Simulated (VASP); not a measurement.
# BiP: band edges, masses and strain

Wanted: where the band edges of BiP lie, how heavy the carriers are and how strain moves the gap. The cell is generated by rule, not measured, and may not be a known phase.

Method: LDA; plane waves and PAW (Bi_d, P), in the first sound run; inputs show where later runs differ, in VASP 6.6.1.

Most raw output is cut from this account.

The structure was built from a prototype and need not be the compound's stable phase.

### 1. Starting point

The structure is cubic, space group Fm-3m (No. 225). The conventional cell has a = 5.860 Å, b = 5.860 Å, c = 5.860 Å, α = 90.00°, β = 90.00°, γ = 90.00°. Nearest to Bi lie 6 P at 2.93 Å. Nearest to P lie 6 Bi at 2.93 Å. Farther neighbours are not listed.

As a file:

```xyz
2
Lattice="0.0000 2.9300 2.9300 2.9300 0.0000 2.9300 2.9300 2.9300 0.0000" Properties=species:S:1:pos:R:3 pbc="T T T"
Bi    0.0000    0.0000    0.0000
P     2.9300    2.9300    2.9300
```

### 2. Relaxation of the atoms

The cell is kept as given; the atoms are relaxed first, so that no residual force shifts the band edges.

INCAR

```
SYSTEM = BiP
PREC = Accurate
ENCUT = 400
EDIFF = 1E-06
NELM = 100
ISMEAR = 0
SIGMA = 0.02
LREAL = .FALSE.
ALGO = Normal
GGA = CA
NBANDS = 16
LORBIT = 11
LWAVE = .FALSE.
LCHARG = .FALSE.
KPAR = 4
IBRION = 2
NSW = 40
ISIF = 2
EDIFFG = -0.005
```

POSCAR

```
BiP
1.0
    0.0000000000      2.9300000000      2.9300000000
    2.9300000000      0.0000000000      2.9300000000
    2.9300000000      2.9300000000      0.0000000000
Bi P
1 1
Direct
    0.0000000000      0.0000000000      0.0000000000
    0.5000000000      0.5000000000      0.5000000000
```

KPOINTS

```
Automatic mesh
0
Gamma
8 8 8
0 0 0
```

PAW data sets: Bi_d and P (LDA family, release 64).

Run with:

```
$ mpirun -np 4 vasp_std
```

The job ended after 3.8 s (4 MPI ranks of Intel Xeon 6975P-C (Granite Rapids), shared host; peak memory 0.52 GiB).

The gap is read on the k-mesh alone, so it is an upper bound where the band edges lie off the mesh. The run keeps the 48 symmetry operations of its start, so it cannot find a distortion of lower symmetry.

The forces vanish from the start, and no atom moves.

Numbers from this step:

```yaml
scf_cycles: 12
electrons: 20
bands: 16
irreducible_k_points: 29
symmetry_operations: 48
free_energy_toten: -10.36 eV
fermi_energy: 6.939 eV
pressure: -4.560 GPa
metallic: no
valence_top_at_k: -0.25, 0.125, 0
conduction_bottom_at_k: 0.5, 0, 0
least_direct_gap_at_k: 0.5, 0, 0
gap_on_the_k_mesh: 0.08040 eV
least_direct_gap_on_the_k_mesh: 0.08380 eV
```

### 3. Bands on a dense mesh

A dense even mesh and a path are solved together, since either alone can miss a band edge.

INCAR: that of step 2 with these lines changed.

```diff
@@ -10,3 +10,3 @@
 GGA = CA
-NBANDS = 16
+NBANDS = 22
 LORBIT = 11
@@ -15,5 +15,2 @@
 KPAR = 4
-IBRION = 2
-NSW = 40
 ISIF = 2
-EDIFFG = -0.005
```

POSCAR is that of step 2.

KPOINTS

```
Automatic mesh
0
Gamma
12 12 12
0 0 0
```

KPOINTS_OPT

```
Line mode
24
Line-mode
Reciprocal
  0.00000000   0.00000000   0.00000000 GAMMA
  0.50000000   0.00000000   0.50000000 X

  0.50000000   0.00000000   0.50000000 X
  0.50000000   0.25000000   0.75000000 W

  0.50000000   0.25000000   0.75000000 W
  0.37500000   0.37500000   0.75000000 K

  0.37500000   0.37500000   0.75000000 K
  0.00000000   0.00000000   0.00000000 GAMMA

  0.00000000   0.00000000   0.00000000 GAMMA
  0.50000000   0.50000000   0.50000000 L

  0.50000000   0.50000000   0.50000000 L
  0.62500000   0.25000000   0.62500000 U

  0.62500000   0.25000000   0.62500000 U
  0.50000000   0.25000000   0.75000000 W

  0.50000000   0.25000000   0.75000000 W
  0.50000000   0.50000000   0.50000000 L

  0.50000000   0.50000000   0.50000000 L
  0.37500000   0.37500000   0.75000000 K

  0.62500000   0.25000000   0.62500000 U
  0.50000000   0.00000000   0.50000000 X
```

Run with:

```
$ mpirun -np 4 vasp_std
```

The job ended after 21 s (4 MPI ranks; peak memory 0.77 GiB; 78 s of CPU time).

Numbers from this step:

```
bands                : 22
irreducible k-points : 72
Fermi energy         : 6.935 eV
pressure             : -4.606 GPa
metallic             : yes
```

Electronic bands along the path, in eV, zero at the Fermi level; # counts the bands kept:

```
          point      #1     #2     #3     #4    #5    #6    #7    #8
              Γ   -5.68  -1.67  -1.67  -1.67  3.87  3.87  3.87  5.60
0.52 of the way   -7.52  -2.86  -2.86  -2.30  2.62  3.49  4.42  4.42
              X   -8.31  -5.87  -3.63  -3.63  2.64  5.52  5.52  6.73
0.48 of the way   -8.87  -5.65  -4.06  -2.52  3.38  3.60  5.84  6.30
              W   -9.53  -4.96  -4.96  -0.23  0.78  5.04  5.04  7.11
0.48 of the way   -9.48  -5.27  -4.25  -1.31  1.87  4.33  5.65  5.99
              K   -9.44  -5.39  -3.02  -2.79  3.42  3.49  5.01  5.90
0.52 of the way   -8.00  -3.13  -0.69  -0.01  0.58  0.61  3.96  6.15
              Γ   -5.68  -1.67  -1.67  -1.67  3.87  3.87  3.87  5.60
0.48 of the way   -7.59  -1.48  -1.48  -0.89  1.85  1.89  1.89  5.88
              L  -10.31  -0.83  -0.83  -0.04  0.04  0.04  0.08  8.79
0.48 of the way  -10.07  -3.52  -2.02  -1.71  1.60  1.78  3.54  6.92
              U   -9.44  -5.39  -3.02  -2.79  3.42  3.49  5.01  5.90
0.48 of the way   -9.47  -5.29  -4.16  -1.44  2.01  4.27  5.69  5.87
              W   -9.53  -4.96  -4.96  -0.23  0.78  5.04  5.04  7.11
0.48 of the way   -9.95  -3.68  -3.63  -0.39  0.38  3.51  4.04  6.86
              L  -10.31  -0.83  -0.83  -0.04  0.04  0.04  0.08  8.79
0.48 of the way  -10.07  -3.52  -2.02  -1.71  1.60  1.78  3.54  6.92
              K   -9.44  -5.39  -3.02  -2.79  3.42  3.49  5.01  5.90
      jump to U   -9.44  -5.39  -3.02  -2.79  3.42  3.49  5.01  5.90
0.52 of the way   -8.65  -5.76  -3.49  -3.40  3.03  4.89  5.12  6.51
              X   -8.31  -5.87  -3.63  -3.63  2.64  5.52  5.52  6.73
```

Of the projections kept (Bi, P), the largest for each band there; the rest of the weight can lie on other orbitals:

```
point      #1       #2       #3       #4       #5       #6       #7       #8
    Γ  P 0.53   P 0.60   P 0.60   P 0.60  Bi 0.75  Bi 0.75  Bi 0.75  Bi 1.00
    X  P 0.63  Bi 0.60  Bi 0.52  Bi 0.52  Bi 1.00  Bi 0.57  Bi 0.57   P 0.65
    W  P 0.93  Bi 0.58  Bi 0.58   P 0.81  Bi 0.87   P 0.74   P 0.74  Bi 0.75
    K  P 0.81  Bi 0.59  Bi 0.51  Bi 0.53   P 0.60  Bi 0.62  Bi 0.88   P 0.68
    Γ  P 0.53   P 0.60   P 0.60   P 0.60  Bi 0.75  Bi 0.75  Bi 0.75  Bi 1.00
    L  P 0.87   P 0.90   P 0.90  Bi 0.62  Bi 1.00  Bi 1.00   P 0.58   P 0.72
```

At -4.6 GPa the cell is away from the equilibrium volume of this level: left free, it would shrink.

### 4. Bands with spin-orbit coupling

This step: LDA, spin-orbit coupling; plane waves and PAW (Bi_d, P); invented cell (VASP 6.6.1).

Spin-orbit coupling can split and shift the band edges, more so for heavy elements, so the bands are solved again with spinors.

INCAR: that of step 3 with these lines changed.

```diff
@@ -10,3 +10,8 @@
 GGA = CA
-NBANDS = 22
+LNONCOLLINEAR = .TRUE.
+MAGMOM = 0 0 0 0 0 0
+NBANDS = 32
+GGA_COMPAT = .FALSE.
+LASPH = .TRUE.
+LSORBIT = .TRUE.
 LORBIT = 11
```

POSCAR is that of step 3.

KPOINTS

```
Automatic mesh
0
Gamma
8 8 8
0 0 0
```

KPOINTS_OPT: that of step 3 with these lines changed.

```diff
@@ -1,3 +1,3 @@
 Line mode
-24
+16
 Line-mode
```

Run with:

```
$ mpirun -np 4 vasp_ncl
```

Elapsed: 44 s, on 4 MPI ranks; peak memory 1 GiB; 2.9 min of CPU time.

LASPH is switched on together with spin-orbit coupling, so the change from the scalar run holds both. VASP adds spin-orbit coupling inside the spheres on scalar-relativistic partial waves, which describe the 6p1/2 states imperfectly, so such gaps can be off by a tenth of an eV or more.

Numbers from this step:

| Quantity | Value |
| --- | --- |
| SCF cycles | 13 |
| bands | 32 |
| irreducible k-points | 29 |
| free energy (TOTEN) | -11.08 eV |
| Fermi energy | 6.781 eV |
| pressure | -4.391 GPa |
| metallic | no |
| least gap on mesh and path | 0.04500 eV |
| least direct gap on mesh and path | 0.1635 eV |
| valence top at k | 0.175, 0.175, 0.35 |
| conduction bottom at k | 0.5, 0.4667, 0.5333 |
| least direct gap at k | 0.175, 0.175, 0.35 |

The spin moment in the PAW sphere vanishes on all atoms.

On-site spin-orbit energy by atom:

```
atom  on-site spin-orbit energy (eV)
 Bi1                           -1.54
  P2                            0.00
```

Electronic bands along the path, in eV, zero at the valence-band top; v1 is the highest filled band, c1 the lowest empty one:

```
          point     v4     v3     v2     v1    c1    c2    c3    c4
              Γ  -1.35  -1.35  -1.35  -1.35  2.68  2.68  4.72  4.72
0.53 of the way  -2.53  -2.53  -2.21  -2.21  2.57  2.57  3.59  3.59
              X  -3.79  -3.79  -3.26  -3.26  2.79  2.79  4.72  4.72
0.47 of the way  -3.97  -3.97  -2.43  -2.43  3.44  3.44  3.57  3.57
              W  -4.62  -4.62  -0.15  -0.15  0.80  0.80  5.07  5.07
0.47 of the way  -4.14  -4.14  -1.18  -1.18  1.83  1.83  4.45  4.45
              K  -3.07  -3.07  -2.54  -2.54  3.07  3.07  3.84  3.84
0.47 of the way  -0.63  -0.63  -0.25  -0.25  0.18  0.18  1.27  1.27
              Γ  -1.35  -1.35  -1.35  -1.35  2.68  2.68  4.72  4.72
0.53 of the way  -1.16  -1.16  -0.66  -0.66  0.93  0.93  2.09  2.09
              L  -0.76  -0.76  -0.76  -0.76  0.20  0.20  0.55  0.55
0.47 of the way  -1.99  -1.99  -1.47  -1.47  1.28  1.28  2.12  2.12
              U  -3.07  -3.07  -2.54  -2.54  3.07  3.07  3.84  3.84
0.47 of the way  -4.02  -4.02  -1.38  -1.38  2.02  2.02  4.36  4.36
              W  -4.62  -4.62  -0.15  -0.15  0.80  0.80  5.07  5.07
0.47 of the way  -3.38  -3.38  -0.30  -0.30  0.42  0.42  3.59  3.59
              L  -0.76  -0.76  -0.76  -0.76  0.20  0.20  0.55  0.55
0.47 of the way  -1.99  -1.99  -1.47  -1.47  1.28  1.28  2.12  2.12
              K  -3.07  -3.07  -2.54  -2.54  3.07  3.07  3.84  3.84
      jump to U  -3.07  -3.07  -2.54  -2.54  3.07  3.07  3.84  3.84
0.47 of the way  -3.56  -3.56  -3.04  -3.04  3.24  3.24  4.22  4.22
              X  -3.79  -3.79  -3.26  -3.26  2.79  2.79  4.72  4.72
```

Of the projections kept (Bi, P), the largest for each band there; the rest of the weight can lie on other orbitals:

```
point       v4       v3      v2      v1       c1       c2       c3       c4
    Γ   P 0.68   P 0.68  P 0.68  P 0.68  Bi 0.60  Bi 0.60  Bi 0.81  Bi 0.81
    X  Bi 0.55  Bi 0.55  P 0.53  P 0.53  Bi 1.00  Bi 1.00  Bi 0.52  Bi 0.52
    W  Bi 0.54  Bi 0.54  P 0.81  P 0.81  Bi 0.85  Bi 0.85   P 0.71   P 0.71
    K  Bi 0.54  Bi 0.54  P 0.51  P 0.51  Bi 0.50  Bi 0.50  Bi 0.52  Bi 0.52
    Γ   P 0.68   P 0.68  P 0.68  P 0.68  Bi 0.60  Bi 0.60  Bi 0.81  Bi 0.81
    L   P 0.90   P 0.90  P 0.90  P 0.90   P 0.58   P 0.58  Bi 0.75  Bi 0.75
```

### 5. Orbitals for bands with HSE06

This step: PBE; plane waves and PAW (Bi_d, P); invented cell (VASP 6.6.1).

The hybrid starts from PBE orbitals, which saves many expensive cycles.

INCAR

```
SYSTEM = BiP
PREC = Accurate
ENCUT = 400
EDIFF = 1E-05
NELM = 100
ISMEAR = 0
SIGMA = 0.02
LREAL = .FALSE.
ALGO = Normal
GGA = PE
NBANDS = 16
LORBIT = 11
LWAVE = .TRUE.
LCHARG = .FALSE.
KPAR = 4
```

POSCAR is that of step 4.

KPOINTS

```
Automatic mesh
0
Gamma
4 4 4
0 0 0
```

Run with:

```
$ mpirun -np 4 vasp_std
```

Elapsed: 1.6 s, on 4 MPI ranks; peak memory 0.55 GiB.

The PAW data sets were made with LDA, a small mismatch for this functional.

This step gave:

| Quantity | Value |
| --- | --- |
| SCF cycles | 11 |
| bands | 16 |
| irreducible k-points | 8 |
| free energy (TOTEN) | -9.010 eV |
| energy at zero smearing | -9.010 eV |
| Fermi energy | 7.223 eV |
| pressure | -0.7976 GPa |
| valence top at k | 0.5, 0, 0 |
| conduction bottom at k | 0.5, 0, 0 |
| least direct gap at k | 0.5, 0, 0 |
| gap on the k-mesh | 0.04040 eV |
| least direct gap on the k-mesh | 0.04040 eV |

### 6. Bands with HSE06

This step: HSE06; plane waves and PAW (Bi_d, P); invented cell (VASP 6.6.1).

A quarter of screened exact exchange corrects much of the semilocal gap error; its cost forces a coarser mesh.

INCAR

```
SYSTEM = BiP
PREC = Accurate
ENCUT = 400
EDIFF = 1E-06
NELM = 100
ISMEAR = 0
SIGMA = 0.02
LREAL = .FALSE.
ALGO = Normal
LHFCALC = .TRUE.
AEXX = 0.25
GGA = PE
HFSCREEN = 0.2
LASPH = .TRUE.
NBANDS = 16
PRECFOCK = Fast
LORBIT = 11
LWAVE = .FALSE.
LCHARG = .FALSE.
KPAR = 4
ISIF = 2
```

POSCAR is that of step 5.

KPOINTS is that of step 5.

KPOINTS_OPT: that of step 4 with these lines changed.

```diff
@@ -1,3 +1,3 @@
 Line mode
-16
+8
 Line-mode
```

The WAVECAR or CHGCAR of an earlier step is read.

Run with:

```
$ mpirun -np 4 vasp_std
```

It took 2 min on 4 MPI ranks; peak memory 0.98 GiB; 7.8 min of CPU time.

The k-mesh is coarse for exact exchange; levels may shift by about 0.1 eV on a finer one.

Numbers from this step:

```
SCF cycles                        : 9
free energy (TOTEN)               : -10.69 eV
Fermi energy                      : 7.203 eV
pressure                          : -2.531 GPa
least gap on mesh and path        : 0.1794 eV
least direct gap on mesh and path : 0.1794 eV
valence top at k                  : 0.5, 0.5, 0.5
conduction bottom at k            : 0.5, 0.5, 0.5
least direct gap at k             : 0.5, 0.5, 0.5
```

The electronic bands at the labelled points (eV, zero at the valence-band top; v1 is the highest filled band, c1 the lowest empty one):

```
          point      v4     v3     v2     v1    c1    c2    c3    c4
              Γ   -6.25  -2.05  -2.05  -2.05  4.48  4.48  4.48  6.03
0.57 of the way   -8.60  -3.53  -3.53  -3.30  3.63  3.67  5.24  5.24
              X   -9.36  -6.74  -4.24  -4.24  2.90  6.32  6.32  7.69
0.43 of the way   -9.94  -6.54  -4.63  -3.17  3.57  4.46  6.58  7.27
              W  -10.93  -5.73  -5.73  -0.42  1.03  5.64  5.64  7.89
0.43 of the way  -10.84  -6.04  -5.03  -1.39  2.01  4.90  6.33  6.83
              K  -10.77  -6.20  -3.54  -3.21  3.89  3.97  5.51  6.71
0.43 of the way   -9.64  -4.20  -1.10  -0.50  0.67  1.03  4.76  7.25
              Γ   -6.25  -2.05  -2.05  -2.05  4.48  4.48  4.48  6.03
0.57 of the way   -9.19  -1.72  -1.72  -0.84  1.66  1.66  1.72  6.81
              L  -11.79  -1.15  -1.15   0.00  0.18  0.18  0.18  9.57
0.43 of the way  -11.57  -3.74  -2.25  -1.79  1.61  1.86  3.62  7.75
              U  -10.77  -6.20  -3.54  -3.21  3.89  3.97  5.51  6.71
0.57 of the way  -10.84  -6.04  -5.03  -1.39  2.01  4.90  6.33  6.83
              W  -10.93  -5.73  -5.73  -0.42  1.03  5.64  5.64  7.89
0.43 of the way  -11.32  -4.53  -4.46  -0.57  0.64  4.39  4.94  7.33
              L  -11.79  -1.15  -1.15   0.00  0.18  0.18  0.18  9.57
0.57 of the way  -11.42  -4.63  -2.66  -2.23  2.26  2.52  4.76  7.07
              K  -10.77  -6.20  -3.54  -3.21  3.89  3.97  5.51  6.71
      jump to U  -10.77  -6.20  -3.54  -3.21  3.89  3.97  5.51  6.71
0.43 of the way   -9.93  -6.57  -4.00  -3.84  3.49  5.31  5.69  7.33
              X   -9.36  -6.74  -4.24  -4.24  2.90  6.32  6.32  7.69
```

Of the projections kept (Bi, P), the largest for each band there; the rest of the weight can lie on other orbitals:

```
point       v4       v3       v2       v1       c1       c2       c3       c4
    Γ  Bi 0.50   P 0.61   P 0.61   P 0.61  Bi 0.76  Bi 0.76  Bi 0.76  Bi 1.00
    X   P 0.55  Bi 0.59  Bi 0.52  Bi 0.52  Bi 1.00  Bi 0.58  Bi 0.58   P 0.64
    W   P 0.93  Bi 0.57  Bi 0.57   P 0.79  Bi 0.87   P 0.74   P 0.74  Bi 0.73
    K   P 0.73  Bi 0.58  Bi 0.50  Bi 0.53   P 0.59  Bi 0.64  Bi 0.86   P 0.68
    Γ  Bi 0.50   P 0.61   P 0.61   P 0.61  Bi 0.76  Bi 0.76  Bi 0.76  Bi 1.00
    L   P 0.87   P 0.89   P 0.89   P 0.55  Bi 1.00  Bi 1.00  Bi 0.62   P 0.73
```

### 7. What came out

```yaml
gap_lda: none
gap_with_spin_orbit_coupling: 0.0450 eV
gap_hse06_without_spin_orbit_coupling: 0.179 eV
```

**Reading.** At this level the bands overlap or touch. HSE06, on a coarser mesh, gives 0.18 eV, a gap that the semilocal functional misses. Masses were not obtained, since there is no gap at this level. The strain response was not obtained, since there is no gap at this level.

[Lines on the potential files, build, host, timing and source positions are cut from VASP's logs without a mark.]

[Logs are printed without paths, hosts, clocks, repeated set-up lines and the standing remarks that a program may print on its own settings, such as how far it seeks lower states.]

[Hosts, paths, dates, database ids (printed as entryN), source tags and the programs' standing remarks are cut or masked in the printed files.]

[In band tables of VASP the shares of atoms and orbitals are scaled to a sum of 1 inside the atoms' spheres.]
